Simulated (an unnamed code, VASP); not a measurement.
# One calculation of Cu2S3, two programs

```
CELL_PARAMETERS angstrom
4.54126 0.00000 0.00000
0.00000 4.54126 0.00000
0.00000 0.00000 4.54126
ATOMIC_POSITIONS crystal
Cu 0.00000 0.00000 0.00000
Cu 0.50000 0.50000 0.50000
S 0.00000 0.50000 0.50000
S 0.50000 0.00000 0.50000
S 0.50000 0.50000 0.00000
```

Alike in both runs: functional PBE; k mesh 8 × 8 × 8; occupations gaussian, width 0.1 eV; no spin polarisation.

The unnamed code relaxed the structure, and its values are those at the end. VASP's run is a single point on that final structure, the one shown.

|  | VASP | unnamed code |
| --- | --- | --- |
| version | VASP 6.6.1 | unnamed code |
| potentials or method | VASP PAW PBE potentials, release 64 (Cu, S) | scalar-relativistic, plane waves, PAW |
| plane-wave cutoff (eV) | 520 | 420 |
| valence electrons in the cell | 40 | 56 |

|  | VASP | unnamed code | unnamed code less VASP |
| --- | --- | --- | --- |
| gap on the k mesh at the Fermi level (eV) | none | none | - |
| pressure (GPa) | 0.0 | 0.0 | -0.01 |

A gap of «none» marks a metal or a gap that the smearing closes. The functional is the same, so the differences come from potentials, cutoffs and numerics. The two sets of potentials don't hold the same shells in valence.

Caveats: the run has no spin polarisation.

Cost of the runs:

|  | unnamed code | VASP |
| --- | --- | --- |
| wall time | 28 s | not given |
| run on | 1 thread | 1 core |
| processor | Intel Xeon Platinum 8259CL (Skylake/Cascade Lake) | Intel Xeon Platinum 8259CL (Skylake/Cascade Lake) |
| launch command | `dft run input.yaml --threads 1 --pin off --max-ram 2048MiB --backend cpu --events-out ev --progress --plain --runs-dir out` | `mpirun -np 1 vasp_std > vasp.out` |

Each time is that of a single run on a host shared with other jobs, which can slow it. The unnamed code's time covers its whole relaxation, of 3 steps. The unnamed code was a development build. These times show the scale of the cost.
